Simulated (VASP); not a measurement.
# CaHfTe3 (Pm-3m) in VASP: single point with PBE

Aim: the single point of CaHfTe3 with PBE.

Everything below comes from runs of VASP 6.6.1. Logs are shortened: lines on timing, memory, paths and dates and some standing lists are left out, and cuts for length are marked.

**1. Starting point**

It takes space group Pm-3m (No. 221, cubic). The conventional cell has a = 5.665 Å, b = 5.665 Å, c = 5.665 Å, α = 90.00°, β = 90.00°, γ = 90.00°. Ca (site symmetry m-3m) has 12 Te at 4.01 Å as nearest neighbours. Around Hf (site symmetry m-3m) lie 6 Te at 2.83 Å. Around Te (site symmetry 4/mmm) lie 2 Hf at 2.83 Å.

The cell was built by a generator and needn't be a form met in nature.

**2. Single point, PBE**

Input file INCAR:

```
SYSTEM = CaHfTe3
PREC = Accurate ; ENCUT = 520
EDIFF = 1E-6 ; ISMEAR = 0
SIGMA = 0.1 ; LREAL = .FALSE.
LASPH = .TRUE. ; NELM = 80
ALGO = Normal ; ISIF = 2
LWAVE = .FALSE. ; LCHARG = .FALSE.
GGA = PE ; NBANDS = 27
```

Input file KPOINTS:

```
Automatic mesh
0
G
  4 4 4
  0 0 0
```

Input file POSCAR:

```
CaHfTe3
1.0
    5.6648000000      0.0000000000      0.0000000000
    0.0000000000      5.6648000000      0.0000000000
    0.0000000000      0.0000000000      5.6648000000
Ca Hf Te
1 1 3
Direct
    0.0000000000      0.0000000000      0.0000000000
    0.5000000000      0.5000000000      0.5000000000
    0.5000000000      0.5000000000      0.0000000000
    0.5000000000      0.0000000000      0.5000000000
    0.0000000000      0.5000000000      0.5000000000
```

Potentials or basis: VASP PAW PBE potentials, release 64 (Ca_sv, Hf_pv, Te).

Launch:

```sh
$ cat potpaw_PBE.64/Ca_sv/POTCAR potpaw_PBE.64/Hf_pv/POTCAR potpaw_PBE.64/Te/POTCAR > POTCAR
$ mpirun -np 1 vasp_std > vasp.out
```

OUTCAR:

```text
SYSTEM = CaHfTe3
   PREC = Accurate
   ENCUT = 520
   EDIFF = 1E-6
   ISMEAR = 0
   LREAL = .FALSE.
   LASPH = .TRUE.
   NELM = 80
   ISIF = 2
   GGA = PE

 ion  position               nearest neighbor table
   1  0.000  0.000  0.000-
   2  0.500  0.500  0.500-   3 2.83   4 2.83   5 2.83   3 2.83   4 2.83   5 2.83
   3  0.500  0.500  0.000-   2 2.83   2 2.83
   4  0.500  0.000  0.500-   2 2.83   2 2.83
   5  0.000  0.500  0.500-   2 2.83   2 2.83

  LATTYP: Found a simple cubic cell.
 ALAT       =     5.6648000000

  Lattice vectors:

 A1 = (   5.6648000000,   0.0000000000,   0.0000000000)
 A2 = (   0.0000000000,   5.6648000000,   0.0000000000)
 A3 = (   0.0000000000,   0.0000000000,   5.6648000000)

Analysis of symmetry for initial positions (statically):
=====================================================================
 Subroutine PRICEL returns:
 Original cell was already a primitive cell.

 Routine SETGRP: Setting up the symmetry group for a
 simple cubic supercell.

 Subroutine GETGRP returns: Found 48 space group operations
 (whereof 48 operations were pure point group operations)
 out of a pool of 48 trial point group operations.

The static configuration has the point symmetry O_h .

Analysis of symmetry for dynamics (positions and initial velocities):
=====================================================================
 Subroutine PRICEL returns:
 Original cell was already a primitive cell.

 Routine SETGRP: Setting up the symmetry group for a
 simple cubic supercell.

 Subroutine GETGRP returns: Found 48 space group operations
 (whereof 48 operations were pure point group operations)
 out of a pool of 48 trial point group operations.

The dynamic configuration has the point symmetry O_h .

 Subroutine INISYM returns: Found 48 space group operations
 (whereof 48 operations are pure point group operations),
 and found     1 'primitive' translations

----------------------------------------------------------------------------------------

                                     Primitive cell

  volume of cell :     181.7832

  direct lattice vectors                    reciprocal lattice vectors
     5.664800000  0.000000000  0.000000000     0.176528739  0.000000000  0.000000000
     0.000000000  5.664800000  0.000000000     0.000000000  0.176528739  0.000000000
     0.000000000  0.000000000  5.664800000     0.000000000  0.000000000  0.176528739

  length of vectors
     5.664800000  5.664800000  5.664800000     0.176528739  0.176528739  0.176528739

  position of ions in fractional coordinates (direct lattice)
     0.000000000  0.000000000  0.000000000
     0.500000000  0.500000000  0.500000000
     0.500000000  0.500000000  0.000000000
     0.500000000  0.000000000  0.500000000
     0.000000000  0.500000000  0.500000000

  ion indices of the primitive-cell ions
   primitive index   ion index
                 1           1
                 2           2
                 3           3
                 4           4
                 5           5

----------------------------------------------------------------------------------------

 KPOINTS: Automatic mesh

Automatic generation of k-mesh.
 Grid dimensions read from file:
 generate k-points for:    4    4    4

 Generating k-lattice:

  Cartesian coordinates                     Fractional coordinates (reciprocal lattice)
     0.044132185  0.000000000  0.000000000     0.250000000  0.000000000  0.000000000
     0.000000000  0.044132185  0.000000000     0.000000000  0.250000000  0.000000000
     0.000000000  0.000000000  0.044132185     0.000000000  0.000000000  0.250000000

  Length of vectors
     0.044132185  0.044132185  0.044132185

  Shift w.r.t. Gamma in fractional coordinates (k-lattice)
     0.000000000  0.000000000  0.000000000

 Subroutine IBZKPT returns following result:
 ===========================================

 Found     10 irreducible k-points:

 Following reciprocal coordinates:
            Coordinates               Weight
  0.000000  0.000000  0.000000      1.000000
  0.250000  0.000000  0.000000      6.000000
  0.500000  0.000000  0.000000      3.000000
  0.250000  0.250000  0.000000     12.000000
  0.500000  0.250000  0.000000     12.000000
  0.500000  0.500000  0.000000      3.000000
  0.250000  0.250000  0.250000      8.000000
  0.500000  0.250000  0.250000     12.000000
  0.500000  0.500000  0.250000      6.000000
  0.500000  0.500000  0.500000      1.000000
   k-points           NKPTS =     10   k-points in BZ     NKDIM =     10   number of bands    NBANDS=     27
   number of dos      NEDOS =    301   number of ions     NIONS =      5
   total plane-waves  NPLWV =  74088
   dimension x,y,z NGX =    42 NGY =   42 NGZ =   42
   dimension x,y,z NGXF=    84 NGYF=   84 NGZF=   84
   ions per type =               1   1   3
   NGX,Y,Z   is equivalent  to a cutoff of  12.33, 12.33, 12.33 a.u.
   NGXF,Y,Z  is equivalent  to a cutoff of  24.65, 24.65, 24.65 a.u.
 SYSTEM =  CaHfTe3
   PREC   = accura    normal or accurate (medium, high low for compatibility)
   ISTART =      0    job   : 0-new  1-cont  2-samecut
   ICHARG =      2    charge: 1-file 2-atom 10-const
   ISPIN  =      1    spin polarized calculation?
   LNONCOLLINEAR =      F non collinear calculations
   LSORBIT =      F    spin-orbit coupling
   LASPH  =      T    aspherical Exc in radial PAW
   ENCUT  =  520.0 eV  38.22 Ry    6.18 a.u.  10.53 10.53 10.53*2*pi/ulx,y,z
   NELM   =     80;   NELMIN=  2; NELMDL= -5     # of ELM steps
   EDIFF  = 0.1E-05   stopping-criterion for ELM
   LREAL  =      F    real-space projection
   EDIFFG = 0.1E-04   stopping-criterion for IOM
   NSW    =      0    number of steps for IOM
   IBRION =     -1    ionic relax: 0-MD 1-quasi-New 2-CG
   NFREE  =      0    steps in history (QN), initial steepest desc. (CG)
   ISIF   =      2    stress and relaxation
   ISYM   =      2    0-nonsym 1-usesym 2-fastsym
   POTIM  = 0.5000    time-step for ionic-motion
   TEBEG  =    0.0;   TEEND  =   0.0 temperature during run
   PSTRESS=    0.0 pullay stress
   NELECT =      38.0000    total number of electrons
   NUPDOWN=      -1.0000    fix difference up-down
   EMIN   =  10.00;   EMAX   =-10.00  energy-range for DOS
   EFERMI =   0.00;   METHOD = LEGACY
   ISMEAR =     0;   SIGMA  =   0.10  broadening in eV -4-tet -1-fermi 0-gaus
   EFERMI_NEDOS =   21; number of points for ismear=-14 and -15
   IALGO  =     38    algorithm
   IMIX   =      4    mixing-type and parameters
     AMIX     =   0.40;   BMIX     =  1.00
     AMIX_MAG =   1.60;   BMIX_MAG =  1.00
  volume/ion in A,a.u.               =      36.36       245.35
  Fermi-wavevector in a.u.,A,eV,Ry     =   0.971594  1.836046 12.843828  0.943995
  Thomas-Fermi vector in A             =   2.101824
   LORBIT       =      0    0 simple, 1 ext, 2 COOP (PROOUT), +10 PAW based schemes
   GGA     = PE    functional components
   LHFCALC =     F    Hartree Fock is set to
   AEXX    =    0.0000 exact exchange contribution
   IVDW    =     0    specifies the selected vdW correction
   LEPSILON=     F    determine dielectric tensor
   LRPA    =     F    only Hartree local field effects (RPA)
 non-spin polarized calculation
 Gauss-broadening in eV      SIGMA  =   0.10
  energy-cutoff  :      520.00
  volume of cell :      181.78
 maximum number of plane-waves:      4945
   NGX = 21   NGY = 21   NGZ = 21

 number of electron      38.0000008 magnetization

 Free energy of the ion-electron system (eV)
  ---------------------------------------------------
  ext. energy  EPLUGINS =         0.00000000
  ---------------------------------------------------
  free energy    TOTEN  =       -24.62005761 eV

  energy without entropy =      -24.60307504  energy(sigma->0) =      -24.61156632

 E-fermi :   4.2070     XC(G=0):  -8.5486

 val. band max:        4.1839145533   @ k =   0.2500   0.0000   0.0000
 cond. band min:       4.2346422732   @ k =   0.0000   0.0000   0.0000
 fundamental gap:      0.0507277200
 Fermi energy:         4.2069948050

 k-point     1 :       0.0000    0.0000    0.0000
  band No.  band energies     occupation
      1     -39.3545      2.00000
      2     -27.7171      2.00000
      3     -27.7171      2.00000
      4     -27.7171      2.00000
      5     -20.2806      2.00000
      6     -20.2806      2.00000
[... 19 lines left out ...]
     26       5.9958      0.00000
     27       5.9961      0.00000

 k-point     2 :       0.2500    0.0000    0.0000
  band No.  band energies     occupation
      1     -39.3544      2.00000
      2     -27.7170      2.00000
      3     -27.7170      2.00000
      4     -27.7164      2.00000
      5     -20.2809      2.00000
      6     -20.2805      2.00000
[... 19 lines left out ...]
     26       5.8901      0.00000
     27       6.2310      0.00000

 k-point     3 :       0.5000    0.0000    0.0000
  band No.  band energies     occupation
      1     -39.3544      2.00000
      2     -27.7169      2.00000
      3     -27.7169      2.00000
      4     -27.7157      2.00000
      5     -20.2812      2.00000
      6     -20.2805      2.00000
[... 19 lines left out ...]
     26       6.2040      0.00000
     27       6.4085      0.00000

 k-point     4 :       0.2500    0.2500    0.0000
  band No.  band energies     occupation
      1     -39.3544      2.00000
      2     -27.7169      2.00000
      3     -27.7163      2.00000
      4     -27.7163      2.00000
      5     -20.2808      2.00000
      6     -20.2808      2.00000
[... 19 lines left out ...]
     26       6.1961      0.00000
     27       6.2321      0.00000
[... 96 lines left out ...]
      4     -27.7155      2.00000
      5     -20.2811      2.00000
      6     -20.2808      2.00000
[... 19 lines left out ...]
     26       6.3160      0.00000
     27       6.4726      0.00000

 k-point     9 :       0.5000    0.5000    0.2500
  band No.  band energies     occupation
      1     -39.3544      2.00000
      2     -27.7160      2.00000
      3     -27.7154      2.00000
      4     -27.7154      2.00000
      5     -20.2811      2.00000
      6     -20.2811      2.00000
[... 19 lines left out ...]
     26       6.2918      0.00000
     27       6.2921      0.00000

 k-point    10 :       0.5000    0.5000    0.5000
  band No.  band energies     occupation
      1     -39.3544      2.00000
      2     -27.7153      2.00000
      3     -27.7153      2.00000
      4     -27.7153      2.00000
      5     -20.2810      2.00000
      6     -20.2810      2.00000
[... 19 lines left out ...]
     26       6.1814      0.00000
     27       6.1814      0.00000

------------------------ aborting loop because EDIFF is reached ----------------------------------------

  FORCE on cell =-STRESS in cart. coord.  units (eV):
  Direction    XX          YY          ZZ          XY          YZ          ZX
  --------------------------------------------------------------------------------------
  -------------------------------------------------------------------------------------
  Total       -2.0918444     -2.0918444     -2.0918444     -0.0000000     -0.0000000     -0.0000000
  in kB      -18.4368286    -18.4368286    -18.4368286     -0.0000000     -0.0000000     -0.0000000
  external PRESSURE =     -18.4368286 kB  Pullay stress =       0.0000000 kB

 VOLUME and BASIS-vectors are now :
 -----------------------------------------------------------------------------
  energy-cutoff  :      520.00
  volume of cell :      181.78
      direct lattice vectors                 reciprocal lattice vectors
     5.664800000  0.000000000  0.000000000     0.176528739  0.000000000  0.000000000
     0.000000000  5.664800000  0.000000000     0.000000000  0.176528739  0.000000000
     0.000000000  0.000000000  5.664800000     0.000000000  0.000000000  0.176528739

 POSITION                                       TOTAL-FORCE (eV/Angst)
 -----------------------------------------------------------------------------------
      0.00000      0.00000      0.00000         0.000000      0.000000      0.000000
      2.83240      2.83240      2.83240         0.000000      0.000000      0.000000
      2.83240      2.83240      0.00000         0.000000      0.000000      0.000000
      2.83240      0.00000      2.83240         0.000000      0.000000      0.000000
      0.00000      2.83240      2.83240         0.000000      0.000000      0.000000
 -----------------------------------------------------------------------------------
    total drift:                                0.000000     -0.000000      0.000000

  FREE ENERGIE OF THE ION-ELECTRON SYSTEM (eV)
  ---------------------------------------------------
  free  energy   TOTEN  =       -24.6200576109 eV

  energy  without entropy=      -24.6030750384  energy(sigma->0) =      -24.61156632
```

It took 1.9 min on 1 thread of AMD EPYC 7R13 (Zen 3), shared host; peak memory 0.24 GiB.

What came out:

| Property | Result |
| --- | --- |
| Free energy | -24.6201 eV |
| Pressure | -1.8 GPa |
| Band gap on the k mesh | none (metal or under the smearing width) |

Spin-orbit coupling is left out, which matters for the levels of Hf, Te.
